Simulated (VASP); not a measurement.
OSZICAR of a VASP run on Al₂Pt:

File OSZICAR:
```
...
DAV:  14    -0.932633947595E+02   -0.14519E-03   -0.33712E-04  1624   0.642E-02    0.438E-02
DAV:  15    -0.932635517719E+02   -0.15701E-03   -0.35052E-04  1582   0.939E-02    0.220E-02
DAV:  16    -0.932637325519E+02   -0.18078E-03   -0.15610E-04  1474   0.461E-02    0.162E-02
DAV:  17    -0.932639375033E+02   -0.20495E-03   -0.20865E-05  1126   0.149E-02    0.869E-03
DAV:  18    -0.932641288293E+02   -0.19133E-03   -0.49928E-05  1092   0.181E-02    0.351E-03
DAV:  19    -0.932641929877E+02   -0.64158E-04   -0.71273E-06   976   0.913E-03    0.268E-03
DAV:  20    -0.932642314103E+02   -0.38423E-04   -0.67713E-06   972   0.552E-03    0.203E-03
DAV:  21    -0.932642561780E+02   -0.24768E-04   -0.35066E-06   960   0.621E-03    0.127E-03
DAV:  22    -0.932642883860E+02   -0.32208E-04   -0.14250E-06   904   0.262E-03    0.995E-04
DAV:  23    -0.932643011162E+02   -0.12730E-04   -0.59590E-07   784   0.230E-03    0.608E-04
DAV:  24    -0.932643085687E+02   -0.74525E-05   -0.48635E-07   792   0.156E-03
   1 F= -.93264309E+02 E0= -.93263111E+02  d E =-.932643E+02
       N       E                     dE             d eps       ncg     rms          rms(c)
DAV:   1    -0.933286070325E+02   -0.64306E-01   -0.94966E+00  1392   0.981E+00    0.437E-01
DAV:   2    -0.933408508678E+02   -0.12244E-01   -0.15936E-01  1634   0.166E+00    0.266E-01
DAV:   3    -0.933398259154E+02    0.10250E-02   -0.86884E-03  1694   0.495E-01    0.187E-01
DAV:   4    -0.933393692343E+02    0.45668E-03   -0.28304E-03  1542   0.303E-01    0.924E-02
DAV:   5    -0.933391294715E+02    0.23976E-03   -0.19713E-03  1574   0.235E-01    0.321E-02
DAV:   6    -0.933390848531E+02    0.44618E-04   -0.30616E-04  1632   0.899E-02    0.160E-02
DAV:   7    -0.933390836877E+02    0.11654E-05   -0.51479E-05  1564   0.274E-02
   2 F= -.93339084E+02 E0= -.93337887E+02  d E =-.747751E-01
       N       E                     dE             d eps       ncg     rms          rms(c)
DAV:   1    -0.933625053952E+02   -0.23421E-01   -0.14664E+01  1392   0.122E+01    0.563E-01
DAV:   2    -0.933815916125E+02   -0.19086E-01   -0.24759E-01  1626   0.208E+00    0.335E-01
DAV:   3    -0.933799970318E+02    0.15946E-02   -0.14542E-02  1684   0.658E-01    0.237E-01
DAV:   4    -0.933792578192E+02    0.73921E-03   -0.46655E-03  1542   0.386E-01    0.118E-01
DAV:   5    -0.933789062671E+02    0.35155E-03   -0.30842E-03  1564   0.287E-01    0.400E-02
DAV:   6    -0.933788395588E+02    0.66708E-04   -0.48491E-04  1626   0.114E-01    0.199E-02
DAV:   7    -0.933788385874E+02    0.97148E-06   -0.85918E-05  1756   0.344E-02
   3 F= -.93378839E+02 E0= -.93377740E+02  d E =-.114530E+00
       N       E                     dE             d eps       ncg     rms          rms(c)
DAV:   1    -0.933791509632E+02   -0.31140E-03   -0.27899E-01  1400   0.170E+00    0.794E-02
DAV:   2    -0.933795263890E+02   -0.37543E-03   -0.47211E-03  1644   0.287E-01    0.478E-02
DAV:   3    -0.933794992391E+02    0.27150E-04   -0.26753E-04  1700   0.894E-02    0.338E-02
DAV:   4    -0.933794895210E+02    0.97181E-05   -0.93737E-05  1478   0.563E-02
   4 F= -.93379490E+02 E0= -.93378451E+02  d E =-.115181E+00
       N       E                     dE             d eps       ncg     rms          rms(c)
DAV:   1    -0.933996177913E+02   -0.20119E-01   -0.19518E+00  1394   0.463E+00    0.205E-01
DAV:   2    -0.934019927888E+02   -0.23750E-02   -0.29627E-02  1654   0.749E-01    0.133E-01
DAV:   3    -0.934017218697E+02    0.27092E-03   -0.15407E-03  1740   0.240E-01    0.853E-02
DAV:   4    -0.934016682833E+02    0.53586E-04   -0.83785E-04  1560   0.152E-01    0.390E-02
DAV:   5    -0.934016113016E+02    0.56982E-04   -0.39649E-04  1592   0.116E-01    0.151E-02
DAV:   6    -0.934016040214E+02    0.72802E-05   -0.56467E-05  1334   0.422E-02
   5 F= -.93401604E+02 E0= -.93400093E+02  d E =-.221145E-01
       N       E                     dE             d eps       ncg     rms          rms(c)
DAV:   1    -0.934106805083E+02   -0.90692E-02   -0.48152E+00  1392   0.729E+00    0.328E-01
DAV:   2    -0.934165678255E+02   -0.58873E-02   -0.73116E-02  1680   0.117E+00    0.213E-01
DAV:   3    -0.934158682446E+02    0.69958E-03   -0.37711E-03  1732   0.375E-01    0.136E-01
DAV:   4    -0.934157279764E+02    0.14027E-03   -0.19558E-03  1558   0.241E-01    0.615E-02
DAV:   5    -0.934155994212E+02    0.12856E-03   -0.98389E-04  1614   0.185E-01    0.255E-02
DAV:   6    -0.934155753001E+02    0.24121E-04   -0.14815E-04  1700   0.699E-02    0.113E-02
DAV:   7    -0.934155770444E+02   -0.17443E-05   -0.27059E-05  1222   0.215E-02
   6 F= -.93415577E+02 E0= -.93413604E+02  d E =-.360875E-01
       N       E                     dE             d eps       ncg     rms          rms(c)
DAV:   1    -0.934155891227E+02   -0.13823E-04   -0.85911E-03  1412   0.308E-01    0.148E-02
DAV:   2    -0.934156015804E+02   -0.12458E-04   -0.13568E-04  1696   0.506E-02    0.102E-02
DAV:   3    -0.934156018182E+02   -0.23781E-06   -0.58955E-06   794   0.157E-02    0.633E-03
DAV:   4    -0.934156032821E+02   -0.14639E-05   -0.51869E-06   738   0.113E-02
   7 F= -.93415603E+02 E0= -.93413619E+02  d E =-.361138E-01
       N       E                     dE             d eps       ncg     rms          rms(c)
DAV:   1    -0.934181421370E+02   -0.25403E-02   -0.91890E-02  1402   0.107E+00    0.757E-02
DAV:   2    -0.934182647346E+02   -0.12260E-03   -0.24124E-03  1576   0.211E-01    0.401E-02
DAV:   3    -0.934182541804E+02    0.10554E-04   -0.38901E-04  1706   0.106E-01    0.292E-02
DAV:   4    -0.934182326824E+02    0.21498E-04   -0.10280E-04  1436   0.656E-02    0.131E-02
DAV:   5    -0.934182349708E+02   -0.22883E-05   -0.27612E-05  1048   0.255E-02
   8 F= -.93418235E+02 E0= -.93416180E+02  d E =-.263169E-02
       N       E                     dE             d eps       ncg     rms          rms(c)
DAV:   1    -0.934190957153E+02   -0.86303E-03   -0.13131E-01  1402   0.128E+00    0.905E-02
DAV:   2    -0.934192759602E+02   -0.18024E-03   -0.34510E-03  1576   0.252E-01    0.488E-02
DAV:   3    -0.934192606782E+02    0.15282E-04   -0.55147E-04  1706   0.127E-01    0.357E-02
DAV:   4    -0.934192304646E+02    0.30214E-04   -0.14722E-04  1572   0.783E-02    0.162E-02
DAV:   5    -0.934192335959E+02   -0.31313E-05   -0.40759E-05  1282   0.299E-02
   9 F= -.93419234E+02 E0= -.93417112E+02  d E =-.363031E-02
       N       E                     dE             d eps       ncg     rms          rms(c)
DAV:   1    -0.934196239111E+02   -0.39345E-03   -0.14182E+00  1392   0.387E+00    0.940E-02
DAV:   2    -0.934214411101E+02   -0.18172E-02   -0.19929E-02  1552   0.640E-01    0.981E-02
DAV:   3    -0.934212762521E+02    0.16486E-03   -0.12929E-03  1654   0.164E-01    0.772E-02
DAV:   4    -0.934211924992E+02    0.83753E-04   -0.14556E-04  1708   0.541E-02    0.574E-02
DAV:   5    -0.934211111933E+02    0.81306E-04   -0.37440E-04  1474   0.653E-02    0.115E-02
DAV:   6    -0.934211121543E+02   -0.96099E-06   -0.17907E-05   862   0.292E-02
  10 F= -.93421112E+02 E0= -.93419021E+02  d E =-.187856E-02
       N       E                     dE             d eps       ncg     rms          rms(c)
DAV:   1    -0.934196120073E+02    0.14992E-02   -0.21808E+00  1392   0.480E+00    0.115E-01
DAV:   2    -0.934224198636E+02   -0.28079E-02   -0.30679E-02  1544   0.792E-01    0.121E-01
DAV:   3    -0.934221832609E+02    0.23660E-03   -0.19565E-03  1676   0.201E-01    0.945E-02
DAV:   4    -0.934220576991E+02    0.12556E-03   -0.21273E-04  1708   0.670E-02    0.708E-02
DAV:   5    -0.934219316810E+02    0.12602E-03   -0.58532E-04  1488   0.815E-02    0.146E-02
DAV:   6    -0.934219323283E+02   -0.64728E-06   -0.26678E-05  1064   0.335E-02
  11 F= -.93421932E+02 E0= -.93419891E+02  d E =-.269873E-02
       N       E                     dE             d eps       ncg     rms          rms(c)
DAV:   1    -0.934226796347E+02   -0.74795E-03   -0.60576E-01  1392   0.247E+00    0.856E-02
DAV:   2    -0.934235032449E+02   -0.82361E-03   -0.91777E-03  1558   0.423E-01    0.669E-02
DAV:   3    -0.934234258235E+02    0.77421E-04   -0.71786E-04  1700   0.126E-01    0.488E-02
DAV:   4    -0.934233829624E+02    0.42861E-04   -0.18193E-04  1674   0.721E-02    0.256E-02
DAV:   5    -0.934233768864E+02    0.60760E-05   -0.93681E-05  1578   0.413E-02
  12 F= -.93423377E+02 E0= -.93421445E+02  d E =-.144456E-02
       N       E                     dE             d eps       ncg     rms          rms(c)
DAV:   1    -0.934233156769E+02    0.67285E-04   -0.27410E-01  1392   0.166E+00    0.586E-02
DAV:   2    -0.934236929580E+02   -0.37728E-03   -0.41754E-03  1560   0.287E-01    0.457E-02
DAV:   3    -0.934236577293E+02    0.35229E-04   -0.33953E-04  1694   0.873E-02    0.337E-02
DAV:   4    -0.934236382091E+02    0.19520E-04   -0.84834E-05  1530   0.491E-02    0.168E-02
DAV:   5    -0.934236372172E+02    0.99190E-06   -0.42121E-05  1262   0.282E-02
  13 F= -.93423637E+02 E0= -.93421767E+02  d E =-.170489E-02
       N       E                     dE             d eps       ncg     rms          rms(c)
DAV:   1    -0.934235087199E+02    0.12949E-03   -0.33634E-01  1392   0.187E+00    0.524E-02
DAV:   2    -0.934238814372E+02   -0.37272E-03   -0.45822E-03  1588   0.293E-01    0.474E-02
DAV:   3    -0.934238566111E+02    0.24826E-04   -0.19907E-04  1776   0.566E-02    0.362E-02
DAV:   4    -0.934238330850E+02    0.23526E-04   -0.85878E-05  1524   0.463E-02    0.147E-02
DAV:   5    -0.934238257551E+02    0.73299E-05   -0.66811E-05  1422   0.454E-02
  14 F= -.93423826E+02 E0= -.93421935E+02  d E =-.188538E-03
```

Task: Which electronic solver shows in the log?

Result: It is blocked Davidson (ALGO = Normal, or the opening steps of other solvers). The INCAR had ALGO = Normal.

Task: Can the final energy be trusted as converged?

Result: The run converged. It stopped with EDIFF = 1E-5, NELM = 100, NSW = 50 and EDIFFG = -0.03 after 14 ionic steps (PBE GGA, plane waves, VASP's PBE PAW potentials (set 64)).

The cell is a thin slab with vacuum, built from PtAl2 (fluorite): (110) face.
